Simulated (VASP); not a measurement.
# CsMoO3 (Pm-3m) in VASP: relaxation of cell and atoms with PBEsol

Aim: the relaxation of cell and atoms of CsMoO3 with PBEsol.

Everything below comes from runs of VASP 6.6.1. Logs are shortened: lines on timing, memory, paths and dates and some standing lists are left out, and cuts for length are marked.

### 1 The cell of the first run

Symmetry: Pm-3m, No. 221, cubic system. Conventional cell: a = 4.220 Å, b = 4.220 Å, c = 4.220 Å, α = 90.00°, β = 90.00°, γ = 90.00°. Cs (site symmetry m-3m) has 12 O at 2.98 Å and 8 Mo at 3.65 Å within 3.9 Å. Mo (site symmetry m-3m) has 6 O at 2.11 Å within 2.8 Å. Within 2.8 Å of O (site symmetry 4/mmm) lie 2 Mo at 2.11 Å.

### 2 Relaxation of cell and atoms, PBEsol, collinear spin

File INCAR:

```
SYSTEM = CsMoO3
PREC     = Accurate       ! precision mode
ENCUT    = 600            ! plane-wave cutoff, eV
EDIFF    = 1E-7           ! SCF threshold, eV
ISMEAR   = -1             ! smearing method
SIGMA    = 0.05           ! smearing width, eV
LREAL    = .FALSE.        ! projectors in reciprocal space
LASPH    = .TRUE.         ! aspherical terms in the spheres
NELM     = 150            ! most SCF steps
ALGO     = Normal         ! electronic algorithm
ISIF     = 3              ! what is computed and relaxed
LWAVE    = .FALSE.        ! write WAVECAR
LCHARG   = .FALSE.        ! write CHGCAR
ISPIN    = 2              ! spin polarisation
MAGMOM   = 0 1 0 0 0      ! initial moments
LORBIT   = 11             ! projections on sites
LMAXMIX  = 4              ! l up to which the mixer works
GGA      = PS             ! functional
IBRION   = 2              ! ionic algorithm
NSW      = 80             ! ionic steps
EDIFFG   = -0.01          ! ionic threshold
```

File KPOINTS:

```
Automatic mesh
0
G
  6 6 6
  0 0 0
```

File POSCAR:

```
CsMoO3
1.0
    4.2200000000      0.0000000000      0.0000000000
    0.0000000000      4.2200000000      0.0000000000
    0.0000000000      0.0000000000      4.2200000000
Cs Mo O
1 1 3
Direct
    0.0000000000      0.0000000000      0.0000000000
    0.5000000000      0.5000000000      0.5000000000
    0.5000000000      0.5000000000      0.0000000000
    0.0000000000      0.5000000000      0.5000000000
    0.5000000000      0.0000000000      0.5000000000
```

Potentials or basis: VASP PAW PBE potentials, release 64 (Cs_sv, Mo_sv, O).

Launch:

```bash
$ cat potpaw_PBE.64/Cs_sv/POTCAR potpaw_PBE.64/Mo_sv/POTCAR potpaw_PBE.64/O/POTCAR > POTCAR
$ mpirun -np 1 vasp_std > vasp.out
```

OUTCAR:

```text
SYSTEM = CsMoO3
   PREC = Accurate
   ENCUT = 600
   EDIFF = 1E-7
   ISMEAR = -1
   LREAL = .FALSE.
   LASPH = .TRUE.
   NELM = 150
   ISIF = 3
   ISPIN = 2
   LORBIT = 11
   GGA = PS
   IBRION = 2
   NSW = 80
   EDIFFG = -0.01

 ion  position               nearest neighbor table
   1  0.000  0.000  0.000-
   2  0.500  0.500  0.500-   3 2.11   4 2.11   5 2.11   3 2.11   5 2.11   4 2.11
   3  0.500  0.500  0.000-   2 2.11   2 2.11
   4  0.000  0.500  0.500-   2 2.11   2 2.11
   5  0.500  0.000  0.500-   2 2.11   2 2.11

  LATTYP: Found a simple cubic cell.
 ALAT       =     4.2200000000

  Lattice vectors:

 A1 = (   4.2200000000,   0.0000000000,   0.0000000000)
 A2 = (   0.0000000000,   4.2200000000,   0.0000000000)
 A3 = (   0.0000000000,   0.0000000000,   4.2200000000)

Analysis of symmetry for initial positions (statically):
=====================================================================
 Subroutine PRICEL returns:
 Original cell was already a primitive cell.

 Routine SETGRP: Setting up the symmetry group for a
 simple cubic supercell.

 Subroutine GETGRP returns: Found 48 space group operations
 (whereof 48 operations were pure point group operations)
 out of a pool of 48 trial point group operations.

The static configuration has the point symmetry O_h .

Analysis of symmetry for dynamics (positions and initial velocities):
=====================================================================
 Subroutine PRICEL returns:
 Original cell was already a primitive cell.

 Routine SETGRP: Setting up the symmetry group for a
 simple cubic supercell.

 Subroutine GETGRP returns: Found 48 space group operations
 (whereof 48 operations were pure point group operations)
 out of a pool of 48 trial point group operations.

The dynamic configuration has the point symmetry O_h .

Analysis of structural, dynamic, and magnetic symmetry:
=====================================================================
 Subroutine PRICEL returns:
 Original cell was already a primitive cell.

 Routine SETGRP: Setting up the symmetry group for a
 simple cubic supercell.

 Subroutine GETGRP returns: Found 48 space group operations
 (whereof 48 operations were pure point group operations)
 out of a pool of 48 trial point group operations.

The overall configuration has the point symmetry O_h .

 Subroutine INISYM returns: Found 48 space group operations
 (whereof 48 operations are pure point group operations),
 and found     1 'primitive' translations

[... 114 lines left out ...]
     AMIX     =   0.40;   BMIX     =  1.00
     AMIX_MAG =   1.60;   BMIX_MAG =  1.00
  volume/ion in A,a.u.               =      15.03       101.43
  Fermi-wavevector in a.u.,A,eV,Ry     =   1.337695  2.527876 24.346633  1.789427
  Thomas-Fermi vector in A             =   2.466223
   LORBIT       =     11    0 simple, 1 ext, 2 COOP (PROOUT), +10 PAW based schemes
   GGA     = PS    functional components
   LHFCALC =     F    Hartree Fock is set to
   AEXX    =    0.0000 exact exchange contribution
   IVDW    =     0    specifies the selected vdW correction
   LEPSILON=     F    determine dielectric tensor
   LRPA    =     F    only Hartree local field effects (RPA)
 conjugate gradient relaxation of ions
 spin polarized calculation
  energy-cutoff  :      600.00
  volume of cell :       75.15
 maximum number of plane-waves:      2522
 NGX is ok and might be reduce to    36
   NGX = 17   NGY = 17   NGZ = 17

--------------------------------------- Ionic step        1  -------------------------------------------

 number of electron      41.0000017 magnetization       0.0000445

 number of electron      41.0000017 magnetization      -0.0000402

 Free energy of the ion-electron system (eV)
  ---------------------------------------------------
  ext. energy  EPLUGINS =         0.00000000
  ---------------------------------------------------
  free energy    TOTEN  =       -37.00418339 eV

  energy without entropy =      -36.98875305  energy(sigma->0) =      -36.99646822

------------------------ aborting loop because EDIFF is reached ----------------------------------------

  FORCE on cell =-STRESS in cart. coord.  units (eV):
  Direction    XX          YY          ZZ          XY          YZ          ZX
  --------------------------------------------------------------------------------------
  -------------------------------------------------------------------------------------
  Total       -8.9942746     -8.9942746     -8.9942746      0.0000000      0.0000000      0.0000000
  in kB     -191.7517657   -191.7517657   -191.7517657      0.0000000      0.0000000      0.0000000
  external PRESSURE =    -191.7517657 kB  Pullay stress =       0.0000000 kB
[... 110 lines left out ...]
 number of electron      40.9999997 magnetization       0.0000002

 number of electron      40.9999997 magnetization      -0.0000005

 Free energy of the ion-electron system (eV)
  ---------------------------------------------------
  ext. energy  EPLUGINS =         0.00000000
  ---------------------------------------------------
  free energy    TOTEN  =       -37.67921379 eV

  energy without entropy =      -37.66625902  energy(sigma->0) =      -37.67273640

 E-fermi :   5.7088     XC(G=0): -11.8710

 val. band max:        5.6913140333   @ k =   0.1667   0.1667   0.0000
 cond. band min:       5.7981638387   @ k =   0.1667   0.1667   0.1667
 fundamental gap:      0.1068498055
 Fermi energy:         5.7087769045

 spin component 1

 k-point     1 :       0.0000    0.0000    0.0000
  band No.  band energies     occupation
      1     -56.9198      1.00000
      2     -30.9996      1.00000
      3     -30.9996      1.00000
      4     -30.9996      1.00000
      5     -15.0008      1.00000
      6     -12.7018      1.00000
[... 549 lines left out ...]
     24      12.2776      0.00000
     25      12.2776      0.00000
 Fermi energy:         5.7087769045

 spin component 2

 k-point     1 :       0.0000    0.0000    0.0000
  band No.  band energies     occupation
      1     -56.9198      1.00000
      2     -30.9996      1.00000
      3     -30.9996      1.00000
      4     -30.9996      1.00000
      5     -15.0008      1.00000
      6     -12.7018      1.00000
[... 581 lines left out ...]
  FREE ENERGIE OF THE ION-ELECTRON SYSTEM (eV)
  ---------------------------------------------------
  free  energy   TOTEN  =       -37.6792137916 eV

  energy  without entropy=      -37.6662590159  energy(sigma->0) =      -37.67273640

 reached required accuracy - stopping structural energy minimisation

 total charge

# of ion       s       p       d       tot
------------------------------------------
    1        1.857   4.739   0.114   6.710
    2        2.309   6.266   3.567  12.142
    3        1.561   3.418   0.000   4.980
    4        1.561   3.418   0.000   4.980
    5        1.561   3.418   0.000   4.980
--------------------------------------------------
tot          8.850  21.261   3.681  33.791

 magnetization (x)

# of ion       s       p       d       tot
------------------------------------------
    1       -0.000  -0.000   0.000  -0.000
    2        0.000   0.000   0.000   0.000
    3        0.000   0.000   0.000   0.000
    4        0.000   0.000   0.000   0.000
    5        0.000   0.000   0.000   0.000
--------------------------------------------------
tot          0.000   0.000   0.000   0.000
```

OSZICAR:

```text
N       E                     dE             d eps       ncg     rms          rms(c)
DAV:   1     0.371389804412E+03    0.37139E+03   -0.26134E+04  2000   0.179E+03
DAV:   2    -0.264414424332E+02   -0.39783E+03   -0.39261E+03  2518   0.411E+02
[... 48 lines left out ...]
DAV:   4    -0.376792130978E+02    0.68230E-04   -0.23785E-04  2105   0.123E-01    0.294E-02
DAV:   5    -0.376792149882E+02   -0.18903E-05   -0.94652E-05  2150   0.636E-02    0.107E-02
DAV:   6    -0.376792136660E+02    0.13221E-05   -0.10621E-05  2218   0.219E-02    0.767E-03
DAV:   7    -0.376792129698E+02    0.69622E-06   -0.52067E-06  2135   0.137E-02    0.421E-03
DAV:   8    -0.376792138732E+02   -0.90339E-06   -0.89395E-07  1985   0.567E-03    0.151E-03
DAV:   9    -0.376792137916E+02    0.81616E-07   -0.40465E-08  1020   0.154E-03
   4 F= -.37679214E+02 E0= -.37672736E+02  d E =-.675030E+00  mag=     0.0000
```

It took 11 min on 1 thread of Intel Xeon 8259CL, shared host; peak memory 0.3 GiB.

Results:

* Free energy: -37.6792 eV
* Relaxed volume: 13.07 Å³/atom
* Relaxed cell: a = 4.028 Å, b = 4.028 Å, c = 4.028 Å, α = 90.00°, β = 90.00°, γ = 90.00°
* Space group after relaxing (to 0.1 Å): Pm-3m (No. 221)
* Energy gained by relaxing: 135.0 meV/atom
* Ionic steps: 4
* Pressure after relaxing: -0.1 GPa
* Net moment: 0.00 μB per cell
* Valence electrons inside the program's atomic spheres: Cs 6.71; Mo 12.14; O 4.98

The path:
| step | energy change (eV) | largest force (eV/Å) | pressure (GPa) | volume (Å³) |
| --- | --- | --- | --- | --- |
| 1 | 0.0000 | 0.0000 | -19.18 | 75.15 |
| 2 | 0.0958 | 0.0000 | 34.63 | 57.23 |
| 3 | -0.6746 | 0.0000 | -0.65 | 65.54 |
| 4 | -0.6750 | 0.0000 | -0.12 | 65.36 |

Final structure:
```cif
data_structure
_symmetry_space_group_name_H-M 'P 1'
_symmetry_Int_Tables_number 1
_cell_length_a 4.0281
_cell_length_b 4.0281
_cell_length_c 4.0281
_cell_angle_alpha 90.000
_cell_angle_beta 90.000
_cell_angle_gamma 90.000
_cell_volume 65.36
loop_
_atom_site_label
_atom_site_type_symbol
_atom_site_fract_x
_atom_site_fract_y
_atom_site_fract_z
_atom_site_occupancy
Cs1 Cs 0.00000 0.00000 0.00000 1
Mo1 Mo 0.50000 0.50000 0.50000 1
O1 O 0.50000 0.50000 0.00000 1
O2 O 0.00000 0.50000 0.50000 1
O3 O 0.50000 0.00000 0.50000 1
```

Levels at points of the mesh, in eV from the Fermi level:
Spin up:
| k point | band 18 | band 19 | band 20 | band 21 | band 22 | band 23 |
| --- | --- | --- | --- | --- | --- | --- |
| (0.00, 0.00, 0.00) | -1.69 | -1.69 | -1.69 | -1.30 | -1.30 | -1.30 |
| (0.50, 0.00, 0.00) | -3.33 | -2.79 | -2.79 | -1.20 | 1.30 | 1.30 |
| (0.50, 0.50, 0.00) | -1.94 | -1.91 | -1.91 | 1.31 | 1.31 | 2.10 |
| (0.50, 0.50, 0.50) | -1.90 | -1.90 | -1.90 | 2.40 | 2.40 | 2.40 |
Spin down:
| k point | band 16 | band 17 | band 18 | band 19 | band 20 | band 21 | band 22 | band 23 | band 24 | band 25 |
| --- | --- | --- | --- | --- | --- | --- | --- | --- | --- | --- |
| (0.00, 0.00, 0.00) | -2.97 | -2.97 | -1.69 | -1.69 | -1.69 | -1.30 | -1.30 | -1.30 | 1.95 | 1.95 |
| (0.50, 0.00, 0.00) | -3.47 | -3.33 | -3.33 | -2.79 | -2.79 | -1.20 | 1.30 | 1.30 | 1.96 | 4.84 |
| (0.50, 0.50, 0.00) | -4.93 | -3.70 | -1.94 | -1.91 | -1.91 | 1.31 | 1.31 | 2.10 | 3.23 | 7.39 |
| (0.50, 0.50, 0.50) | -3.07 | -3.07 | -1.90 | -1.90 | -1.90 | 2.40 | 2.40 | 2.40 | 6.57 | 6.57 |

Caveat: the PAW data sets were made with another functional, which shifts forces and pressure a little; spin-orbit coupling is left out, which moves the levels of the heavy elements.
